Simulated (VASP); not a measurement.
A convergence study with VASP on FePt (L1_0): one setting is varied, all else stays as given below, so the limit is that of these other settings. ε∞ is the independent-particle value.

```
FePt
1.0
    2.72000     0.00000     0.00000
    0.00000     2.72000     0.00000
    0.00000     0.00000     3.71000
Fe Pt
1 1
Direct
  0.00000   0.00000   0.00000
  0.50000   0.50000   0.50000
```
Starting moments (μB, in the order of the record's atoms Fe Pt): 3.0 0.0.

Method: PBE GGA, VASP's PBE PAW potentials (set 64) (plane waves; VASP). The tightest run used: 550 eV cut-off, 11×11×8 Γ-centred mesh, first-order Methfessel-Paxton smearing of 0.10 eV, potentials Fe Pt.

The reference is NBANDS = 137, which took about 6 core-minutes. The timings are rough (shared machines, no repeats); factors under 2 mean little.

### Question
Of the settings NBANDS = 10; NBANDS = 11; NBANDS = 13; NBANDS = 17; NBANDS = 25; NBANDS = 41; NBANDS = 73; NBANDS = 137, which is the lowest that keeps the difference from the reference in moment (μB) within 0.05 from there on, and what does it cost?

### Answer
NBANDS = 13; its cost over the reference is about 1/7.
```csv
setting,difference in moment (μB),cost over the reference
NBANDS = 10,1.243,about 1/6
NBANDS = 11,0.117,about 1/9
NBANDS = 13,0.000,about 1/7
NBANDS = 17,0.000,about 1/5
NBANDS = 25,0.000,about 1/4
NBANDS = 41,0.000,about 1/3
NBANDS = 73,0.000,within a factor of 2
NBANDS = 137,0.000,reference
```

Left out are rungs that failed or repeat a setting and relaxations that didn't move; long series are thinned to 24 rows.

The compound is FePt in the L1_0 structure. The cell was not relaxed at this level. The spin order is the one that the start imposed; others were not tried in this run. At the smallest NBANDS the highest band is occupied, so more bands are needed there; from NBANDS = 13 on, the moment no longer changes.
